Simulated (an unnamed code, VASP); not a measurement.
# Cross-check of MoS2 between VASP and the unnamed code

Wanted: the spread between two codes on one cell, functional and k mesh. The cell is taken from a series of runs on this material, whose earlier steps may have relaxed, scaled, displaced or heated it; both programs get it as it stands.

Method: plane waves, with VASP 6.6.1 beside it; PBEsol, in the unnamed code.

## (1) Set-up

The cell holds 3 atoms: 1 Mo and 2 S. Cell: a = 3.141 Å, b = 3.094 Å, c = 30.000 Å, α = 90.0°, β = 90.0°, γ = 120.5°. Vacuum lies along c.

## (2) VASP: zone-centre phonons, PBEsol

Second derivatives magnify differences that forces hide, and they need a tight electronic threshold.

Lines of VASP's logs that name or quote its potential files are left out.

Contents of INCAR:

```
SYSTEM = MoS2
PREC = Accurate
ENCUT = 500
EDIFF = 1E-08
NELM = 120
ISMEAR = 0
SIGMA = 0.01
LREAL = .FALSE.
ALGO = Normal
GGA = PS
NBANDS = 19
LASPH = .TRUE.
LORBIT = 11
LWAVE = .FALSE.
LCHARG = .FALSE.
ISIF = 2
IBRION = 8
GGA_COMPAT = .FALSE.
EFERMI = MIDGAP
NELMDL = -8
KPAR = 2
```

Contents of POSCAR:

```
MoS2
1.0
    3.1406000642      0.0000000000      0.0000000000
   -1.5703000321      2.6654426499      0.0000000000
    0.0000000000      0.0000000000     30.0000000000
Mo S
1 2
Direct
    0.3324740884      0.6649481769      0.3333333333
    0.6670962891      0.3341925783      0.3856469331
    0.6670962891      0.3341925783      0.2810197334
```

Contents of KPOINTS:

```
Automatic mesh
0
Gamma
12 12 1
0 0 0
```

The projector-augmented-wave data sets are Mo_sv and S (PBE family, release 64).

The run is started by

```sh
mpirun -np 2 vasp_std
```

Numbers of over 12 decimals in the logs are rounded to 6 here.

Log:

```text
[banner, memory and clock lines left out]
running    2 mpi-ranks, on    1 nodes
 distrk:  each k-point on    1 cores,    2 groups
 distr:  one band on    1 cores,    1 groups

 POSCAR found type information on POSCAR MoS
 POSCAR found :  2 types and       3 ions
|                                                                             |
|               ----> ADVICE to this user running VASP <----                  |
|                                                                             |
|     You enforced a specific xc type in the INCAR file but a different       |
|     [... a line on the potential file left out ...]
|     I HOPE YOU KNOW WHAT YOU ARE DOING!                                     |
|                                                                             |

 LDA part: xc-table for (Slater+PW92), standard interpolation
 POSCAR, INCAR and KPOINTS ok, starting setup
 FFT: planning ... GRIDC
 FFT: planning ... GRID_SOFT
 FFT: planning ... GRID
 WAVECAR not read
 entering main loop
       N       E                     dE             d eps       ncg     rms          rms(c)
DAV:   1     0.149644321554E+03    0.14964E+03   -0.12815E+04  2306   0.100E+03
DAV:   2    -0.121523393675E+02   -0.16180E+03   -0.15813E+03  2345   0.216E+02
DAV:   3    -0.246775670652E+02   -0.12525E+02   -0.12478E+02  2247   0.564E+01
DAV:   4    -0.248318130752E+02   -0.15425E+00   -0.15386E+00  2176   0.701E+00
DAV:   5    -0.248348802025E+02   -0.30671E-02   -0.30667E-02  2145   0.939E-01
DAV:   6    -0.248349942292E+02   -0.11403E-03   -0.11402E-03  2236   0.164E-01
DAV:   7    -0.248349995921E+02   -0.53629E-05   -0.53627E-05  2193   0.307E-02
DAV:   8    -0.248349998929E+02   -0.30083E-06   -0.30076E-06  2247   0.668E-03    0.267E+01
DAV:   9    -0.237680062275E+02    0.10670E+01   -0.93342E+00  1749   0.195E+01    0.909E+00
DAV:  10    -0.236245256051E+02    0.14348E+00   -0.48470E+00  1790   0.127E+01    0.625E+00
DAV:  11    -0.234126255572E+02    0.21190E+00   -0.11190E+00  1823   0.655E+00    0.168E+00
DAV:  12    -0.234129653394E+02   -0.33978E-03   -0.42599E-02  2010   0.126E+00    0.962E-01
DAV:  13    -0.234082868660E+02    0.46785E-02   -0.23471E-02  1853   0.101E+00    0.124E-01
DAV:  14    -0.234080093101E+02    0.27756E-03   -0.86586E-04  1870   0.207E-01    0.604E-02
[...]
DAV:  23    -0.234085908039E+02   -0.94353E-05   -0.29097E-07  1752   0.166E-03    0.376E-04
DAV:  24    -0.234085952188E+02   -0.44149E-05   -0.10451E-07  1952   0.750E-04    0.376E-04
DAV:  25    -0.234085975017E+02   -0.22829E-05   -0.38757E-08  1792   0.461E-04    0.329E-04
DAV:  26    -0.234085983571E+02   -0.85539E-06   -0.91737E-09  1734   0.403E-04    0.124E-04
DAV:  27    -0.234085985733E+02   -0.21619E-06   -0.37038E-10  1511   0.112E-04    0.831E-05
DAV:  28    -0.234085986324E+02   -0.59154E-07    0.42716E-10  1248   0.710E-05    0.344E-05
DAV:  29    -0.234085986484E+02   -0.15977E-07    0.59900E-10  1159   0.313E-05    0.105E-05
DAV:  30    -0.234085986501E+02   -0.16958E-08    0.67842E-10  1057   0.151E-05
   1 F= -.23408599E+02 E0= -.23408599E+02  d E =0.000000E+00
 Linear response reoptimize wavefunctions to high precision
DAV:   1    -0.234085986510E+02   -0.85629E-09    0.67256E-10  1141   0.969E-06
DAV:   2    -0.234085986509E+02    0.27285E-10    0.67216E-10  1150   0.327E-06
 Linear response DOF=           6
 Linear response progress:
  Degree of freedom:   1/  6
       N       E                     dE             d eps       ncg     rms          rms(c)
RMM:   1    -0.767685103931E+00   -0.76769E+00    0.36476E+00  3089   0.202E+01
RMM:   2    -0.563597683898E+00    0.20409E+00   -0.27362E-01  4237   0.350E+00    0.193E-01
RMM:   3    -0.562570767083E+00    0.10269E-02   -0.80609E-03  5339   0.534E-01    0.107E-01
RMM:   4    -0.561318192794E+00    0.12526E-02   -0.83934E-04  6134   0.179E-01    0.352E-02
RMM:   5    -0.561157484768E+00    0.16071E-03   -0.81962E-05  6407   0.525E-02    0.720E-03
RMM:   6    -0.561234537448E+00   -0.77053E-04   -0.79141E-06  5839   0.176E-02    0.194E-03
RMM:   7    -0.561262008350E+00   -0.27471E-04   -0.13125E-05  6218   0.701E-03    0.108E-03
[...]
RMM:  10    -0.561270318025E+00   -0.23414E-05   -0.18091E-06  6081   0.887E-04    0.526E-05
RMM:  11    -0.561271329961E+00   -0.10119E-05    0.50555E-07  6380   0.502E-04    0.249E-05
RMM:  12    -0.561271697839E+00   -0.36788E-06   -0.38426E-07  6689   0.282E-04    0.129E-05
RMM:  13    -0.561272051940E+00   -0.35410E-06    0.23693E-08  6260   0.183E-04    0.337E-06
RMM:  14    -0.561272030234E+00    0.21706E-07   -0.49140E-08  6533   0.116E-04    0.395E-06
RMM:  15    -0.561272170811E+00   -0.14058E-06    0.34375E-08  6150   0.889E-05    0.105E-06
RMM:  16    -0.561272147474E+00    0.23337E-07    0.61219E-08  6058   0.663E-05    0.251E-06
RMM:  17    -0.561272150331E+00   -0.28574E-08   -0.39028E-08  5435   0.555E-05    0.342E-06
 first order change of Fermi-energy   0.58482E-03
 force on displaced ion       1 direction 1 : -21.291  -0.006   0.000
 Linear response progress:
  Degree of freedom:   2/  6
       N       E                     dE             d eps       ncg     rms          rms(c)
RMM:   1    -0.763235709904E+00   -0.76324E+00    0.37064E+00  1796   0.203E+01
RMM:   2    -0.560118494017E+00    0.20312E+00   -0.27506E-01  2463   0.349E+00    0.197E-01
[...]
RMM:   5    -0.768647332025E+00    0.33622E-03   -0.59123E-05  3539   0.476E-02    0.839E-03
RMM:   6    -0.768735139137E+00   -0.87807E-04   -0.11841E-05  3127   0.150E-02    0.234E-03
RMM:   7    -0.768762209109E+00   -0.27070E-04   -0.27531E-06  3215   0.547E-03    0.129E-03
RMM:   8    -0.768761874149E+00    0.33496E-06   -0.26743E-06  3303   0.212E-03    0.577E-04
RMM:   9    -0.768760834883E+00    0.10393E-05   -0.86319E-07  3420   0.104E-03    0.223E-04
RMM:  10    -0.768762107295E+00   -0.12724E-05   -0.64155E-07  3299   0.543E-04    0.149E-04
RMM:  11    -0.768762266028E+00   -0.15873E-06   -0.10047E-06  3302   0.356E-04    0.580E-05
RMM:  12    -0.768761705459E+00    0.56057E-06   -0.27173E-07  3065   0.285E-04    0.345E-05
RMM:  13    -0.768761896883E+00   -0.19142E-06   -0.23015E-07  3245   0.168E-04    0.192E-05
RMM:  14    -0.768762140413E+00   -0.24353E-06   -0.16940E-07  3099   0.148E-04    0.188E-05
RMM:  15    -0.768762084794E+00    0.55619E-07   -0.10149E-07  3371   0.838E-05    0.399E-06
RMM:  16    -0.768762076040E+00    0.87536E-08    0.29300E-07  3144   0.859E-05    0.337E-06
RMM:  17    -0.768762066867E+00    0.91732E-08    0.24390E-07  3114   0.754E-05    0.181E-06
RMM:  18    -0.768762071347E+00   -0.44802E-08    0.26990E-07  3107   0.685E-05    0.110E-06
RMM:  19    -0.768762077203E+00   -0.58562E-08    0.37738E-07  3074   0.612E-05    0.753E-07
RMM:  20    -0.768762086046E+00   -0.88425E-08    0.89705E-10  3037   0.579E-05    0.419E-07
 first order change of Fermi-energy  -0.53959E-03
 force on displaced ion       1 direction 3 :  -0.000  -0.009 -32.060
 Linear response progress:
  Degree of freedom:   4/  6
       N       E                     dE             d eps       ncg     rms          rms(c)
RMM:   1    -0.104569565963E+00   -0.10457E+00   -0.12726E-01  6951   0.177E+00
RMM:   2    -0.903559410335E-01    0.14214E-01   -0.11380E-02  4729   0.552E-01    0.125E-01
RMM:   3    -0.907101824705E-01   -0.35424E-03   -0.46628E-04  4847   0.123E-01    0.710E-02
RMM:   4    -0.909640985729E-01   -0.25392E-03   -0.68171E-05  4912   0.496E-02    0.140E-02
RMM:   5    -0.909463414519E-01    0.17757E-04   -0.34575E-06  5227   0.108E-02    0.581E-03
RMM:   6    -0.909249901769E-01    0.21351E-04   -0.55353E-07  5097   0.399E-03    0.187E-03
RMM:   7    -0.909346867304E-01   -0.96966E-05   -0.11727E-07  5040   0.140E-03    0.538E-04
RMM:   8    -0.909345343603E-01    0.15237E-06    0.35477E-08  5289   0.374E-04    0.187E-04
RMM:   9    -0.909341730689E-01    0.36129E-06    0.42873E-08  5200   0.122E-04    0.852E-05
RMM:  10    -0.909335797593E-01    0.59331E-06   -0.29782E-09  4975   0.115E-04    0.123E-05
RMM:  11    -0.909336835914E-01   -0.10383E-06   -0.20583E-08  5498   0.617E-05    0.494E-06
RMM:  12    -0.909337198563E-01   -0.36265E-07    0.23177E-08  5299   0.498E-05    0.117E-06
RMM:  13    -0.909337206220E-01   -0.76577E-09    0.29148E-09  5223   0.460E-05    0.568E-07
 first order change of Fermi-energy  -0.25860E-03
 force on displaced ion       2 direction 1 : -10.146   0.001  -0.001
 Linear response progress:
  Degree of freedom:   5/  6
       N       E                     dE             d eps       ncg     rms          rms(c)
RMM:   1    -0.103308682363E+00   -0.10331E+00   -0.12436E-01  4010   0.177E+00
RMM:   2    -0.895505451953E-01    0.13758E-01   -0.11292E-02  2728   0.545E-01    0.124E-01
RMM:   3    -0.898963049544E-01   -0.34576E-03   -0.47357E-04  2796   0.122E-01    0.711E-02
RMM:   4    -0.901517195965E-01   -0.25541E-03   -0.67819E-05  2849   0.494E-02    0.138E-02
RMM:   5    -0.901336594000E-01    0.18060E-04   -0.42994E-06  2834   0.125E-02    0.749E-03
RMM:   6    -0.901170230879E-01    0.16636E-04   -0.12141E-06  2683   0.629E-03    0.303E-03
RMM:   7    -0.901117859878E-01    0.52371E-05   -0.14829E-07  3012   0.249E-03    0.138E-03
RMM:   8    -0.901198195510E-01   -0.80336E-05   -0.52278E-08  2859   0.111E-03    0.335E-04
RMM:   9    -0.901196155189E-01    0.20403E-06    0.14042E-08  3027   0.278E-04    0.726E-05
RMM:  10    -0.901190542914E-01    0.56123E-06    0.27769E-08  2945   0.117E-04    0.260E-05
RMM:  11    -0.901188013703E-01    0.25292E-06   -0.53397E-08  3078   0.809E-05    0.981E-06
RMM:  12    -0.901189076188E-01   -0.10625E-06   -0.67167E-08  2972   0.538E-05    0.362E-06
RMM:  13    -0.901188831843E-01    0.24435E-07   -0.16157E-08  3055   0.466E-05    0.143E-06
RMM:  14    -0.901188929655E-01   -0.97813E-08   -0.29747E-08  2840   0.431E-05    0.823E-07
 first order change of Fermi-energy  -0.15229E+00
 force on displaced ion       2 direction 2 :   0.000 -10.370  -0.303
 Linear response progress:
  Degree of freedom:   6/  6
       N       E                     dE             d eps       ncg     rms          rms(c)
RMM:   1    -0.177400807064E+00   -0.17740E+00   -0.12284E-01  4102   0.190E+00
RMM:   2    -0.159610065557E+00    0.17791E-01   -0.14480E-02  2775   0.610E-01    0.378E-01
RMM:   3    -0.159718728702E+00   -0.10866E-03   -0.10782E-03  2625   0.184E-01    0.279E-01
RMM:   4    -0.159948156437E+00   -0.22943E-03   -0.48259E-04  2577   0.128E-01    0.637E-02
RMM:   5    -0.159874336095E+00    0.73820E-04   -0.21985E-04  2548   0.887E-02    0.295E-02
RMM:   6    -0.159887337781E+00   -0.13002E-04   -0.11650E-05  2730   0.218E-02    0.620E-03
RMM:   7    -0.159888009128E+00   -0.67135E-06   -0.63098E-07  2962   0.580E-03    0.318E-03
RMM:   8    -0.159890753671E+00   -0.27445E-05   -0.58620E-08  2888   0.135E-03    0.144E-03
RMM:   9    -0.159894657290E+00   -0.39036E-05   -0.56553E-08  2823   0.764E-04    0.601E-04
RMM:  10    -0.159897708302E+00   -0.30510E-05   -0.58647E-08  2966   0.441E-04    0.182E-04
RMM:  11    -0.159900051804E+00   -0.23435E-05   -0.83426E-08  2852   0.468E-04    0.211E-04
RMM:  12    -0.159901594362E+00   -0.15426E-05   -0.11341E-07  2951   0.286E-04    0.688E-05
RMM:  13    -0.159902707884E+00   -0.11135E-05   -0.67741E-08  2998   0.192E-04    0.449E-05
RMM:  14    -0.159902801104E+00   -0.93220E-07   -0.54819E-08  3037   0.139E-04    0.312E-05
RMM:  15    -0.159902832477E+00   -0.31373E-07   -0.16868E-08  3129   0.124E-04    0.166E-05
RMM:  16    -0.159902876065E+00   -0.43588E-07   -0.31017E-08  3145   0.813E-05    0.744E-06
RMM:  17    -0.159902890342E+00   -0.14277E-07    0.11608E-08  3064   0.624E-05    0.538E-06
RMM:  18    -0.159902883307E+00    0.70343E-08   -0.88720E-08  3118   0.581E-05    0.282E-06
 first order change of Fermi-energy  -0.23787E+00
 force on displaced ion       2 direction 3 :   0.000  -0.308 -17.803
 Linear response finished
```

OUTCAR, selected parts (step 2):

```text
ion  position               nearest neighbor table
   1  0.332  0.665  0.333-   2 2.38   3 2.38   2 2.39   2 2.39   3 2.39   3 2.39
   2  0.667  0.334  0.386-   1 2.38   1 2.39   1 2.39
   3  0.667  0.334  0.281-   1 2.38   1 2.39   1 2.39

  LATTYP: Found a base centered orthorhombic cell.
 ALAT       =     3.1406000642
 B/A-ratio  =     1.6974097914
 C/A-ratio  =     9.5523146490

 Subroutine GETGRP returns: Found  4 space group operations
 (whereof  2 operations were pure point group operations)

The static configuration has the point symmetry C_1h.
 The point group associated with its full space group is C_2v.

 Found     43 irreducible k-points:

   k-points           NKPTS =     43   k-points in BZ     NKDIM =     43   number of bands    NBANDS=     19

   dimension x,y,z NGX =    24 NGY =   24 NGZ =  224
   dimension x,y,z NGXF=    48 NGYF=   48 NGZF=  448

   ENCUT  =  500.0 eV  36.75 Ry    6.06 a.u.   5.73  5.64 54.70*2*pi/ulx,y,z

   NELECT =      26.0000    total number of electrons

 k-points in reciprocal lattice and weights: Automatic mesh
   0.00000000  0.00000000  0.00000000       0.007
   0.08333333  0.00000000  0.00000000       0.028
   0.16666667  0.00000000  0.00000000       0.028
   0.25000000  0.00000000  0.00000000       0.028
   0.33333333  0.00000000  0.00000000       0.028
   0.41666667  0.00000000  0.00000000       0.028
   0.50000000  0.00000000  0.00000000       0.014
   0.00000000  0.08333333  0.00000000       0.014
   0.08333333  0.08333333  0.00000000       0.028
[...]
0.16666667  0.41666667  0.00000000       0.014
   0.00000000  0.50000000  0.00000000       0.007

 average (electrostatic) potential at core
       1 -84.4102       2 -94.4624       3 -94.4624

  Total        0.3586656      1.5735979     -0.0239675      0.0000000      0.0000000      0.0000000
  in kB        2.2882164     10.0392464     -0.1529082      0.0000000      0.0000000      0.0000000
  external PRESSURE =       4.0581849 kB  Pullay stress =       0.0000000 kB

  energy-cutoff  :      500.00
  volume of cell :      251.13
      direct lattice vectors                 reciprocal lattice vectors
     3.140600064  0.000000000  0.000000000     0.318410488  0.187586103  0.000000000
    -1.570300032  2.665442650  0.000000000     0.000000000  0.375172206  0.000000000
     0.000000000  0.000000000 30.000000000     0.000000000  0.000000000  0.033333333

 POSITION                                       TOTAL-FORCE (eV/Angst)
 -----------------------------------------------------------------------------------
     -0.00000      1.77238     10.00000        -0.000000      0.000610      0.000000
      1.57030      0.89077     11.56941         0.000000     -0.000305     -0.000059
      1.57030      0.89077      8.43059         0.000000     -0.000305      0.000059
 -----------------------------------------------------------------------------------
    total drift:                                0.000000      0.000120      0.000017

 Eigenvectors and eigenvalues of the dynamical matrix
 ----------------------------------------------------

   1 f  =   14.280783 THz    89.728809 2PiTHz  476.355661 cm-1    59.060548 meV
             X         Y         Z           dx          dy          dz
     -0.000000  1.772381 10.000000    -0.000000    0.000000   -0.632748
      1.570300  0.890771 11.569408     0.000000    0.018195    0.547251
      1.570300  0.890771  8.430592     0.000000   -0.018195    0.547251

   2 f  =   12.240643 THz    76.910228 2PiTHz  408.303902 cm-1    50.623209 meV
             X         Y         Z           dx          dy          dz
     -0.000000  1.772381 10.000000    -0.000000   -0.147445   -0.000000
      1.570300  0.890771 11.569408     0.000000    0.127658    0.687629
      1.570300  0.890771  8.430592     0.000000    0.127658   -0.687629

   3 f  =   11.747536 THz    73.811944 2PiTHz  391.855615 cm-1    48.583882 meV
             X         Y         Z           dx          dy          dz
     -0.000000  1.772381 10.000000     0.000000   -0.615685    0.000000
      1.570300  0.890771 11.569408    -0.000000    0.532259   -0.164823
      1.570300  0.890771  8.430592    -0.000000    0.532259    0.164823

   4 f  =   11.629474 THz    73.070143 2PiTHz  387.917511 cm-1    48.095620 meV
             X         Y         Z           dx          dy          dz
     -0.000000  1.772381 10.000000     0.633269    0.000000   -0.000000
      1.570300  0.890771 11.569408    -0.547253   -0.000000    0.000000
      1.570300  0.890771  8.430592    -0.547253   -0.000000   -0.000000

   5 f  =    8.655318 THz    54.382965 2PiTHz  288.710320 cm-1    35.795501 meV
             X         Y         Z           dx          dy          dz
     -0.000000  1.772381 10.000000    -0.000000    0.000000   -0.016278
      1.570300  0.890771 11.569408     0.000000   -0.706873    0.014091
      1.570300  0.890771  8.430592    -0.000000    0.706873    0.014091

   6 f  =    8.582050 THz    53.922612 2PiTHz  286.266385 cm-1    35.492492 meV
             X         Y         Z           dx          dy          dz
     -0.000000  1.772381 10.000000     0.000000   -0.000000    0.000000
      1.570300  0.890771 11.569408    -0.707107   -0.000000   -0.000000
      1.570300  0.890771  8.430592     0.707107    0.000000    0.000000

   7 f/i=    0.000168 THz     0.001058 2PiTHz    0.005618 cm-1     0.000697 meV
             X         Y         Z           dx          dy          dz
     -0.000000  1.772381 10.000000    -0.000000   -0.000000   -0.774187
      1.570300  0.890771 11.569408    -0.000000   -0.000008   -0.447569
      1.570300  0.890771  8.430592    -0.000000    0.000008   -0.447569

   8 f/i=    0.002803 THz     0.017612 2PiTHz    0.093498 cm-1     0.011592 meV
             X         Y         Z           dx          dy          dz
     -0.000000  1.772381 10.000000     0.000000   -0.774075    0.000000
      1.570300  0.890771 11.569408     0.000000   -0.447665    0.000118
      1.570300  0.890771  8.430592     0.000000   -0.447665   -0.000118

   9 f/i=    0.004563 THz     0.028671 2PiTHz    0.152208 cm-1     0.018871 meV
             X         Y         Z           dx          dy          dz
     -0.000000  1.772381 10.000000     0.773932    0.000000   -0.000000
      1.570300  0.890771 11.569408     0.447789    0.000000   -0.000000
      1.570300  0.890771  8.430592     0.447789    0.000000   -0.000000

 ELASTIC MODULI CONTR FROM IONIC RELAXATION (kBar)
 Direction    XX          YY          ZZ          XY          YZ          ZX
 --------------------------------------------------------------------------------
 XX         -94.2487    -62.4331   -222.6703     -0.0000     -0.0000     -0.0000
 YY         -62.4331    -90.1771   -214.1020      0.0000     -0.0000     -0.0000
 ZZ        -222.6703   -214.1020   -616.9294     -0.0000     -0.0000     -0.0000
 XY          -0.0000      0.0000     -0.0000     -9.5573      0.0000      0.0000
 YZ          -0.0000     -0.0000     -0.0000      0.0000   -329.2577     -0.0000
 ZX          -0.0000     -0.0000     -0.0000      0.0000     -0.0000   -275.6963
 --------------------------------------------------------------------------------
```

This run has no spin polarisation, so a moment on Mo, if there is one, isn't seen. The gap is read on the k-mesh alone, so it is an upper bound where the band edges lie off the mesh. Energies printed during the response cycles are not total energies of the cell. The PAW data sets were made with PBE, which is usual practice but a small mismatch for other functionals.

[end of part 1 of 2]

[Lines on the potential files, build, host, timing and source positions are cut from VASP's logs without a mark.]

[Logs are printed without paths, hosts, clocks, repeated set-up lines and the standing remarks that a program may print on its own settings, such as how far it seeks lower states.]

[Hosts, paths, dates, database ids (printed as entryN), source tags and the programs' standing remarks are cut or masked in the printed files.]

[VASP runs that did not converge can be left out without a line of their own.]
